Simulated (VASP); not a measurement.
Consider the following.

```
CELL_PARAMETERS angstrom
      1.51599    -2.62577     0.00000
      1.51599     2.62577     0.00000
      0.00000     0.00000     3.28380
ATOMIC_POSITIONS crystal
  Al 0.00000 0.00000 0.00000
  B  0.33333 0.66667 0.50000
  B  0.66667 0.33333 0.50000
```

All values below come from PBE GGA, VASP's PBE PAW potentials (set 64) (plane waves; VASP 6.6.1). Run with 400 eV cut-off, 16×16×13 Γ-centred mesh, Gaussian smearing of 0.14 eV, potentials Al B.

At this cut-off the stress carries a Pulay error, which pulls relaxed volumes low.

The ions, cell shape and volume are relaxed. Which structure does the run end with?

```
CELL_PARAMETERS angstrom
      1.50428    -2.60549     0.00000
      1.50428     2.60549     0.00000
      0.00000     0.00000     3.28597
ATOMIC_POSITIONS crystal
  Al 0.00000 0.00000 0.00000
  B  0.33333 0.66667 0.50000
  B  0.66667 0.33333 0.50000
```
Space group P6/mmm (191), at a tolerance of 0.03 Å.

How do energy and volume change from the first to the last step?

The energy (σ→0) changes by -2.0 meV/atom and the volume by -1.5 %, in 4 ionic steps.

The structure is a typed AlB2 crystal (P6/mmm). This run relaxes it. Symmetry was kept, so distortions that lower it aren't found. The run is one of a series of settings (EDIFFG = -0.01, IBRION = 2, ISIF = 3, NSW = 50 against the base run), some of them coarse on purpose. The electron count is odd and the run is not spin-polarised, which forces a metal.
